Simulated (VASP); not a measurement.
# Cr monolayer on Nb(110) in VASP, part 2 of 3

Aim: model Cr monolayer on Nb(110) by a slab and find how far its highest filled level lies below the vacuum.

VASP 6.6.1; PBE, spin-polarised from a ferromagnetic start; plane waves and PAW (Nb_pv, Cr).

Still holding for the runs below: The magnetic state follows from one typed start and may not be the lowest.

So far. Step 2 (Surface relaxation): The run ended after 7 ionic steps, 0.057 eV below its first step, once the forces on the free atoms met EDIFFG = -0.03.

**3. Vacuum level and density of states**

A static run writes the electrostatic potential without exchange and correlation (LVHAR), which is flat in the vacuum and gives the level to count from. The dipole correction cancels the field that unlike faces would set up across the vacuum.

INCAR reads:

```
SYSTEM = Nb4Cr
PREC = Normal
ENCUT = 300
EDIFF = 1E-06
NELM = 120
ISMEAR = -1
SIGMA = 0.1
LREAL = .FALSE.
ALGO = Fast
GGA = PE
NBANDS = 85
ISPIN = 2
MAGMOM = 0 0 0 0 0 0 0 0 3 3
LASPH = .TRUE.
LMAXMIX = 4
LORBIT = 11
LWAVE = .TRUE.
LCHARG = .TRUE.
IDIPOL = 3
LDIPOL = .TRUE.
DIPOL = 0.5 0.5 0.502
LVHAR = .TRUE.
LVACPOTAV = .TRUE.
LELF = .TRUE.
NEDOS = 1500
```

POSCAR reads:

```
Nb4Cr
1.0
    4.6669047558      0.0000000000      0.0000000000
    0.0000000000      3.3000000000      0.0000000000
    0.0000000000      0.0000000000     26.1203839893
Nb Cr
8 2
Direct
    0.0000000000      0.0000000000      0.3260728348
    0.5000000000      0.5000000000      0.3260728348
    0.0000000000      0.5000000000      0.4132400097
    0.5000000000      0.0000000000      0.4132400097
    0.0000000000      0.0000000000      0.5043992736
    0.5000000000      0.5000000000      0.5043992736
    0.0000000000      0.5000000000      0.5955055977
    0.5000000000      0.0000000000      0.5955055977
    0.0000000000      0.0000000000      0.6730385467
    0.5000000000      0.5000000000      0.6730385467
```

KPOINTS reads:

```
Automatic mesh
0
Gamma
6 8 1
0 0 0
```

Potentials, in the order of the species: Nb_pv and Cr (PBE family, release 64).

On the command line:

```bash
mpirun -np 4 vasp_std
```

Output:

```text
[banner, memory and clock lines left out]
running    4 mpi-ranks, on    1 nodes
 distrk:  each k-point on    4 cores,    1 groups
 distr:  one band on    1 cores,    4 groups

 POSCAR found type information on POSCAR NbCr
 POSCAR found :  2 types and      10 ions
 LDA part: xc-table for (Slater+PW92), standard interpolation
|                                                                             |
|           W    W    AA    RRRRR   N    N  II  N    N   GGGG   !!!           |
|           W    W   A  A   R    R  NN   N  II  NN   N  G    G  !!!           |
|           W    W  A    A  R    R  N N  N  II  N N  N  G       !!!           |
|           W WW W  AAAAAA  RRRRR   N  N N  II  N  N N  G  GGG   !            |
|           WW  WW  A    A  R   R   N   NN  II  N   NN  G    G                |
|           W    W  A    A  R    R  N    N  II  N    N   GGGG   !!!           |
|                                                                             |
|     The number of bands has been changed from the values supplied in        |
|     The orbitals not found in the WAVECAR file will be initialized with     |
|     random numbers, which is usually adequate. For correlated               |
|     calculations, however, you should redo the groundstate calculation.     |
|     I found NBANDS = 85. Now, NBANDS = 88.                                  |
|                                                                             |

 POSCAR, INCAR and KPOINTS ok, starting setup
 FFT: planning ... GRIDC
 FFT: planning ... GRID_SOFT
 FFT: planning ... GRID
 WAVECAR not read
 entering main loop
       N       E                     dE             d eps       ncg     rms          rms(c)
DAV:   1     0.918397212026E+03    0.91840E+03   -0.37802E+04  8176   0.726E+02
DAV:   2    -0.457154669119E+02   -0.96411E+03   -0.90511E+03  7064   0.406E+02
DAV:   3    -0.105561076747E+03   -0.59846E+02   -0.54228E+02 10088   0.943E+01
DAV:   4    -0.108994388289E+03   -0.34333E+01   -0.33129E+01 10016   0.250E+01
DAV:   5    -0.109080917694E+03   -0.86529E-01   -0.86374E-01 10560   0.457E+00    0.573E+01
RMM:   6    -0.517933390808E+03   -0.40885E+03   -0.41737E+02 11134   0.658E+01    0.147E+02
RMM:   7    -0.177669612869E+03    0.34026E+03   -0.40523E+01  9978   0.263E+01    0.554E+01
RMM:   8    -0.245166255793E+03   -0.67497E+02   -0.59499E+01  9942   0.332E+01    0.470E+01
RMM:   9    -0.178284455084E+03    0.66882E+02   -0.27670E+01 10420   0.178E+01    0.473E+01
RMM:  10    -0.109827856868E+03    0.68457E+02   -0.83863E+00 10058   0.979E+00    0.365E+01
RMM:  11    -0.969299363168E+02    0.12898E+02   -0.34176E+00  8272   0.763E+00    0.262E+01
RMM:  12    -0.936541386666E+02    0.32758E+01   -0.19816E+00 10051   0.373E+00    0.242E+01
RMM:  13    -0.922869664260E+02    0.13672E+01   -0.97724E-01  9906   0.279E+00    0.180E+01
RMM:  14    -0.906713611972E+02    0.16156E+01   -0.13842E+00 10424   0.356E+00    0.135E+01
RMM:  15    -0.908135576231E+02   -0.14220E+00   -0.42864E-01 10131   0.182E+00    0.120E+01
RMM:  16    -0.922291480046E+02   -0.14156E+01   -0.52493E-01 10329   0.224E+00    0.121E+01
RMM:  17    -0.926942872065E+02   -0.46514E+00   -0.13559E+00 11462   0.392E+00    0.861E+00
RMM:  18    -0.935614456585E+02   -0.86716E+00   -0.45399E-01 10643   0.164E+00    0.880E+00
RMM:  19    -0.938014544188E+02   -0.24001E+00   -0.36000E-01 10609   0.115E+00    0.692E+00
RMM:  20    -0.938826414159E+02   -0.81187E-01   -0.15289E-01  9847   0.826E-01    0.515E+00
RMM:  21    -0.940384702962E+02   -0.15583E+00   -0.10718E-01 10043   0.639E-01    0.481E+00
RMM:  22    -0.942227629635E+02   -0.18429E+00   -0.14381E-01 10985   0.670E-01    0.459E+00
RMM:  23    -0.942473312557E+02   -0.24568E-01   -0.28437E-02 10260   0.476E-01    0.313E+00
RMM:  24    -0.943595317179E+02   -0.11220E+00   -0.19809E-02 10473   0.413E-01    0.316E+00
RMM:  25    -0.943521422174E+02    0.73895E-02   -0.12417E-02 10425   0.317E-01    0.226E+00
RMM:  26    -0.943594676400E+02   -0.73254E-02   -0.40039E-03 10586   0.141E-01    0.209E+00
RMM:  27    -0.943350367014E+02    0.24431E-01   -0.54830E-03 10328   0.148E-01    0.192E+00
RMM:  28    -0.943266789482E+02    0.83578E-02   -0.83543E-04 10233   0.708E-02    0.190E+00
RMM:  29    -0.943242905405E+02    0.23884E-02   -0.31791E-04 10668   0.412E-02    0.190E+00
RMM:  30    -0.943247256300E+02   -0.43509E-03   -0.52687E-04 10583   0.687E-02    0.190E+00
[...]
RMM:  50    -0.944038591015E+02   -0.17434E-04   -0.29599E-06  7568   0.546E-03    0.620E-03
RMM:  51    -0.944038635171E+02   -0.44156E-05   -0.14654E-06  7030   0.418E-03    0.367E-03
RMM:  52    -0.944038556036E+02    0.79135E-05   -0.52596E-07  6465   0.296E-03    0.304E-03
RMM:  53    -0.944038620949E+02   -0.64913E-05   -0.41522E-07  6063   0.205E-03    0.305E-03
RMM:  54    -0.944038668909E+02   -0.47959E-05   -0.22863E-07  5695   0.146E-03    0.329E-03
RMM:  55    -0.944038748388E+02   -0.79479E-05   -0.17409E-07  5244   0.137E-03    0.234E-03
RMM:  56    -0.944038845974E+02   -0.97586E-05   -0.14928E-07  5246   0.108E-03    0.242E-03
RMM:  57    -0.944038904274E+02   -0.58300E-05   -0.10054E-07  4964   0.107E-03    0.203E-03
RMM:  58    -0.944038968185E+02   -0.63911E-05   -0.16995E-07  5234   0.108E-03    0.121E-03
RMM:  59    -0.944038990806E+02   -0.22621E-05   -0.89166E-08  5238   0.114E-03    0.668E-04
RMM:  60    -0.944039001158E+02   -0.10352E-05   -0.60809E-08  4809   0.959E-04    0.678E-04
RMM:  61    -0.944039011078E+02   -0.99199E-06   -0.70537E-08  4867   0.968E-04
|                                                                             |
|           W    W    AA    RRRRR   N    N  II  N    N   GGGG   !!!           |
|           W    W   A  A   R    R  NN   N  II  NN   N  G    G  !!!           |
|           W    W  A    A  R    R  N N  N  II  N N  N  G       !!!           |
|           W WW W  AAAAAA  RRRRR   N  N N  II  N  N N  G  GGG   !            |
|           WW  WW  A    A  R   R   N   NN  II  N   NN  G    G                |
|           W    W  A    A  R    R  N    N  II  N    N   GGGG   !!!           |
|                                                                             |
|     Did not find any points to average over, which means that no vacuum     |
|     field-free region was found. Please increase the size of  your cell     |
|     in the dimension of the dipole correction to obtain accurate            |
|     workfunction values.                                                    |
|                                                                             |

   1 F= -.94403901E+02 E0= -.94172740E+02  d E =-.462321E+00  mag=     5.7479
 writing wavefunctions
```

Run time: 11 min. Hardware: 4 MPI ranks of Intel Xeon Platinum 8175M at 2.50GHz (Skylake/Cascade Lake), shared host; peak memory 0.94 GiB; 34 min of CPU time.

OUTCAR, selected parts (step 3):

```text
The static configuration has the point symmetry C_2v.

 Found     20 irreducible k-points:

   k-points           NKPTS =     20   k-points in BZ     NKDIM =     20   number of bands    NBANDS=     88

   NELECT =     100.0000    total number of electrons

 dipolmoment           0.000000      0.000000     -0.081516 electrons x Angstroem

 E-fermi :   0.0620

 spin component 1
 k-point     1 :       0.0000    0.0000    0.0000
  band No.  band energies     occupation
    ...
     46      -0.5350      0.99745
     47      -0.3671      0.98649
     48      -0.3636      0.98602
     49      -0.2930      0.97207
     50      -0.1037      0.83988
     51       0.1017      0.40207
     52       0.1620      0.26903
     53       0.3802      0.03984
     54       0.5299      0.00921
     55       0.5557      0.00713
    ...

 k-point     2 :       0.1667    0.0000    0.0000
  band No.  band energies     occupation
    ...
     46      -0.7411      0.99967
     47      -0.5029      0.99649
     48      -0.2999      0.97388
     49      -0.1856      0.92247
     50      -0.1238      0.86502
     51       0.1813      0.23266
     52       0.2911      0.09186
     53       0.3701      0.04388
     54       0.3945      0.03471
     55       0.4476      0.02072
    ...

 k-point     3 :       0.3333    0.0000    0.0000
  band No.  band energies     occupation
    ...
     48      -0.4002      0.99026
     49      -0.2849      0.96980
     50      -0.2503      0.95781
     51      -0.0148      0.68318
     52       0.0115      0.62371
     53       0.1884      0.22023
     54       0.2329      0.15324
     55       0.5194      0.01021
     56       0.6632      0.00244
     57       0.7001      0.00169
    ...

 k-point     4 :       0.5000    0.0000    0.0000
  band No.  band energies     occupation
    ...
     48      -0.6696      0.99934
     49      -0.2707      0.96536
     50      -0.2707      0.96536
     51       0.0254      0.59042
     52       0.0254      0.59042
     53       0.2505      0.13181
     54       0.2505      0.13181
     55       0.7345      0.00120
     56       0.7345      0.00120
     57       0.9736      0.00011
    ...

  Total       -3.2705552     -2.6995321     -0.7458542      0.0000000      0.0000000      0.0000000
  in kB      -13.0259569    -10.7516878     -2.9705856      0.0000000      0.0000000      0.0000000
  external PRESSURE =      -8.9160768 kB  Pullay stress =       0.0000000 kB

 POSITION                                       TOTAL-FORCE (eV/Angst)
 -----------------------------------------------------------------------------------
      0.00000      0.00000      8.51715         0.000000     -0.000000     -0.001682
      2.33345      1.65000      8.51715         0.000000      0.000000     -0.001682
      0.00000      1.65000     10.79399         0.000000     -0.000000      0.000162
      2.33345      0.00000     10.79399         0.000000      0.000000      0.000162
      0.00000      0.00000     13.17510         0.000000      0.000000      0.017420
      2.33345      1.65000     13.17510         0.000000      0.000000      0.017420
      0.00000      1.65000     15.55483         0.000000      0.000000     -0.018720
      2.33345      0.00000     15.55483         0.000000      0.000000     -0.018720
      0.00000      0.00000     17.58003         0.000000      0.000000      0.002820
      2.33345      1.65000     17.58003         0.000000      0.000000      0.002820
 -----------------------------------------------------------------------------------
    total drift:                               -0.000000      0.000000     -0.007518

  FREE ENERGIE OF THE ION-ELECTRON SYSTEM (eV)
  ---------------------------------------------------
  free  energy   TOTEN  =       -94.4039011078 eV

  energy  without entropy=      -93.9415796922  energy(sigma->0) =      -94.17274040

 vacuum level on the upper side and lower side of the slab         3.616         4.574

 total charge
# of ion       s       p       d       tot
------------------------------------------
    1        0.415   6.193   3.099   9.707
    2        0.415   6.193   3.099   9.707
    3        0.426   6.310   3.111   9.848
    4        0.426   6.310   3.111   9.848
    5        0.419   6.301   3.084   9.803
    6        0.419   6.301   3.084   9.803
    7        0.430   6.313   3.122   9.865
    8        0.430   6.313   3.122   9.865
    9        0.455   0.348   4.247   5.049
   10        0.455   0.348   4.247   5.049
--------------------------------------------------
tot          4.290  50.929  33.325  88.544

 magnetization (x)
# of ion       s       p       d       tot
------------------------------------------
    1        0.000  -0.000  -0.003  -0.003
    2        0.000  -0.000  -0.003  -0.003
    3       -0.001   0.001  -0.009  -0.009
    4       -0.001   0.001  -0.009  -0.009
    5        0.003  -0.000   0.016   0.019
    6        0.003  -0.000   0.016   0.019
    7       -0.013  -0.008  -0.329  -0.350
    8       -0.013  -0.008  -0.329  -0.350
    9        0.031   0.048   2.851   2.930
   10        0.031   0.048   2.851   2.930
--------------------------------------------------
tot          0.042   0.081   5.051   5.175

[... 6 parts as in an earlier step ...]

[... 10 further parts left out ...]
```

With spin, VASP writes an ELF for each channel.

This step gave:

* electronic cycles: 61
* Fermi energy: 0.062 eV
* DOS at the Fermi level: 14.06 states/eV/cell
* dipole moment: 0, 0, -0.08152 e·Å
* vacuum levels: 3.616, 4.574 eV
* work functions of the upper and lower face: 3.554, 4.512 eV

The density of states has structure finer than the step of the table below, so its rows give means over 0.5 eV, whole bins alone (the curve runs from -12.0 to 7.88 eV). Peaks (eV: height): total up -1.50: 9.75, 3.82: 8.47; total down -2.58: 6.85, -1.41: 8.25, -0.60: 7.64, 3.82: 8.57; Nb s up -4.83: 0.277, -3.30: 0.856; Nb s down -4.65: 0.340, -3.12: 0.822; Nb p up -2.67: 0.353, -0.24: 0.569, 4.63: 0.285, 5.89: 0.253.

Means over bins of 0.090 eV. Table of density of states by energy, zero at the Fermi level; means over each step; 7 of 14 lines; values in states/eV/cell:

| energy (eV) | total up | total down | Nb s up | Nb s down | Nb p up | Nb p down | Nb d up |
| --- | --- | --- | --- | --- | --- | --- | --- |
| -7.0 | 0 | 0 | 0 | 0 | 0 | 0 | 0 |
| -6.5 | 0.00425 | 9.5e-4 | 0.00165 | 4.1e-4 | 0 | 0 | 0 |
| -6.0 | 0.113 | 0.0498 | 0.0433 | 0.0257 | 0.00142 | 4.3e-4 | 0 |
| -5.5 | 0.290 | 0.253 | 0.108 | 0.126 | 0.00721 | 0.00622 | 8.4e-4 |
| -5.0 | 0.582 | 0.380 | 0.208 | 0.174 | 0.0261 | 0.0182 | 0.00873 |
| -4.5 | 0.592 | 0.622 | 0.198 | 0.267 | 0.0346 | 0.0387 | 0.0255 |
| -4.0 | 1.55 | 1.09 | 0.396 | 0.366 | 0.0841 | 0.0747 | 0.252 |
| -3.5 | 4.26 | 3.44 | 0.685 | 0.666 | 0.169 | 0.154 | 1.54 |
| -3.0 | 6.38 | 5.42 | 0.688 | 0.714 | 0.274 | 0.271 | 2.63 |
| -2.5 | 6.60 | 6.13 | 0.485 | 0.511 | 0.314 | 0.352 | 2.84 |
| -2.0 | 7.77 | 4.21 | 0.164 | 0.165 | 0.296 | 0.237 | 2.84 |
| -1.5 | 9.49 | 7.42 | 0.0942 | 0.0912 | 0.378 | 0.410 | 4.46 |
| -1.0 | 8.05 | 6.84 | 0.0898 | 0.0951 | 0.407 | 0.410 | 3.87 |
| -0.5 | 8.06 | 7.29 | 0.125 | 0.127 | 0.546 | 0.586 | 3.85 |
| 0.0 | 7.87 | 6.24 | 0.111 | 0.104 | 0.535 | 0.539 | 3.58 |
| 0.5 | 4.96 | 6.50 | 0.0753 | 0.0833 | 0.411 | 0.466 | 2.31 |
| 1.0 | 3.81 | 4.86 | 0.0541 | 0.0524 | 0.302 | 0.322 | 1.89 |
| 1.5 | 4.16 | 4.95 | 0.0616 | 0.0555 | 0.305 | 0.244 | 2.37 |
| 2.0 | 4.10 | 6.79 | 0.0368 | 0.0495 | 0.226 | 0.222 | 2.85 |
| 2.5 | 5.87 | 8.18 | 0.0576 | 0.0515 | 0.178 | 0.193 | 4.49 |
| 3.0 | 6.90 | 8.32 | 0.0561 | 0.0514 | 0.145 | 0.173 | 5.54 |
| 3.5 | 7.55 | 7.91 | 0.0599 | 0.0566 | 0.123 | 0.115 | 5.99 |
| 4.0 | 7.05 | 7.25 | 0.0929 | 0.0930 | 0.167 | 0.162 | 5.28 |
| 4.5 | 5.13 | 5.09 | 0.107 | 0.108 | 0.249 | 0.247 | 3.21 |
| 5.0 | 3.50 | 3.76 | 0.0802 | 0.0788 | 0.184 | 0.182 | 1.81 |
| 5.5 | 3.06 | 3.09 | 0.0736 | 0.0645 | 0.176 | 0.164 | 1.23 |
| 6.0 | 3.12 | 2.90 | 0.0702 | 0.0706 | 0.232 | 0.217 | 1.27 |
| 6.5 | 2.68 | 2.76 | 0.0552 | 0.0573 | 0.237 | 0.241 | 0.903 |
| 7.0 | 1.94 | 2.19 | 0.0395 | 0.0488 | 0.194 | 0.228 | 0.616 |
| 7.5 | 1.45 | 1.79 | 0.0413 | 0.0487 | 0.179 | 0.208 | 0.466 |

The planar average of the electrostatic potential oscillates, so the rows of the table below give means over windows of 2.33 Å about each position, cut where the curve ends. Its maxima inside the range that stand out by 2 % of the span (Å: eV): 2.6: 4.51, 9.7: -1.62, 12.0: -0.848, 14.3: -0.898, 16.7: -2.45. Its minima: 8.5: -8.54, 10.8: -8.43, 13.2: -8.39, 15.5: -8.59, 17.6: -8.88.

Zero at the Fermi level. Table of planar average of the electrostatic potential by height; means over each step:

| height (Å) | planar average of the electrostatic potential (eV) |
| --- | --- |
| 1.17 | 4.48 |
| 3.50 | 4.51 |
| 5.83 | 4.13 |
| 8.16 | -4.57 |
| 10.48 | -5.16 |
| 12.82 | -4.92 |
| 15.14 | -5.08 |
| 17.48 | -4.93 |
| 19.80 | 2.95 |
| 22.13 | 3.55 |
| 24.46 | 3.55 |

Density of states in the PAW spheres, an atom over height of the layer and energy from the Fermi level.

Ten even steps from '0' (0.00 states/eV) to '9' (1.81 states/eV), each cell a mean:
```
53349
65559
85657
65658
77758
67669
34459
45456
56465
35454
12342
01111
00000
00000
00000
00000
00000
00000
00000
00000
00000
00000
```
Columns: height of the layer (Å) from 8.5 to 17.6 (not evenly spaced); rows upwards: energy from the Fermi level (eV) from -7.9 to 0.5.

Spin density in the ca plane at fractional y = 0.000, with atoms of Nb and Cr within 0.2 Å of it.

Ten even steps from '0' (-0.1 e/Å³) to '9' (2.5 e/Å³), each cell a mean:
```
00000000000000000000000268410000000000000000
00000000000000000000000122100000000000000000
00000000000000000000000000000000000000000000
00000000000000000000000000000000000000000000
00000000000000000000000000000000000000000000
00000000000000000000000000000000000000000000
00000000000000000000000000000000000000000000
00000000000000000000000000000000000000000000
00000000000000000000000000000000000000000000
00000000000000000000000011100000000000000000
00000000000000000000000145310000000000000000
00000000000000000000000279620000000000000000
```
Columns run along c (16.0 Å, from fractional 0.33 to 0.94 of the cell), rows up along a (4.7 Å). Atoms in or near the plane, at fractional coordinates: Nb at (0.41, 0.50), Nb at (0.50, 0.00), Nb at (0.60, 0.50), Cr at (0.67, 0.00).

Electrostatic potential energy in the ca plane at fractional y = 0.000, with atoms of Nb and Cr within 0.2 Å of it. With pseudopotentials it is smooth inside the atoms' cores, unlike the true potential.

Ten even steps from '0' (-23 eV) to '9' (4 eV), each cell a mean:
```
00258999985300136899986200037899999999999999
23479999997432358999998521268999999999999999
56788877898765678887788876789999999999999999
88987544579988898744457999999999999999999999
99974211358999997421135899999999999999999999
99874100247999987310024799999999999999999999
99974100258999997410025899999999999999999999
89985322468999998532246899999999999999999999
77888655789877889865578888899999999999999999
44689888998644468988888754578999999999999999
11368999986311247999987300047999999999999999
00258999985200136899986100027899999999999999
```
Columns run along c (16.0 Å, from fractional 0.33 to 0.94 of the cell; values clipped at the 3rd and 97th percentile), rows up along a (4.7 Å). Atoms in or near the plane, at fractional coordinates: Nb at (0.41, 0.50), Nb at (0.50, 0.00), Nb at (0.60, 0.50), Cr at (0.67, 0.00).

Valence density in the ca plane at fractional y = 0.000, with atoms of Nb and Cr within 0.2 Å of it. It is the smooth field of the valence electrons, not physical close to the nuclei.

Values in e/Å³, 7 rows by 16 columns, each cell a mean:
```
2.6 0.4 0.2 0.3 2.3 1.5 0.2 0.2 0.7 1.5 0.1 0.0 0.0 0.0 0.0 0.0
0.5 0.2 0.3 0.2 0.4 0.3 0.2 0.3 0.2 0.2 0.1 0.0 0.0 0.0 0.0 0.0
0.2 0.5 2.2 0.5 0.2 0.2 1.0 2.0 0.3 0.1 0.0 0.0 0.0 0.0 0.0 0.0
0.2 0.9 3.8 0.9 0.2 0.2 1.8 3.4 0.4 0.1 0.0 0.0 0.0 0.0 0.0 0.0
0.2 0.4 1.4 0.4 0.2 0.2 0.7 1.2 0.2 0.1 0.0 0.0 0.0 0.0 0.0 0.0
0.9 0.2 0.2 0.2 0.8 0.5 0.2 0.3 0.3 0.4 0.1 0.0 0.0 0.0 0.0 0.0
3.2 0.4 0.2 0.3 2.9 1.9 0.2 0.2 1.0 2.0 0.1 0.0 0.0 0.0 0.0 0.0
```
Columns run along c (16.0 Å, from fractional 0.33 to 0.94 of the cell), rows up along a (4.7 Å). Atoms in or near the plane, at fractional coordinates: Nb at (0.41, 0.50), Nb at (0.50, 0.00), Nb at (0.60, 0.50), Cr at (0.67, 0.00).

The map of layer states is cut here 0.5 eV above the Fermi level, so it leaves out the states above that.

The vacuum level lies 3.55 eV above the Fermi level at the upper face; the two faces differ by 0.96 eV, the step that the slab's dipole of -0.082 e·Å makes.

VASP counts the dipole in electrons times Å, so a positive number points the physical dipole along −c.

The program found no field-free point at its default tolerance, but its printed level agrees with the flat part of the planar average.

On this mesh the fine structure of the density of states is sampling noise, and high empty states may be cut by the number of bands.

[end of part 2 of 3]

[Lines on the potential files, build, host, timing and source positions are cut from VASP's logs without a mark.]

[Logs are printed without paths, hosts, clocks, repeated set-up lines and the standing remarks that a program may print on its own settings, such as how far it seeks lower states.]

[Hosts, paths, dates, database ids (printed as entryN), source tags and the programs' standing remarks are cut or masked in the printed files.]

[Runs that stopped without an error message from VASP are left out.]

[In band tables of VASP the shares of atoms and orbitals are scaled to a sum of 1 inside the atoms' spheres.]
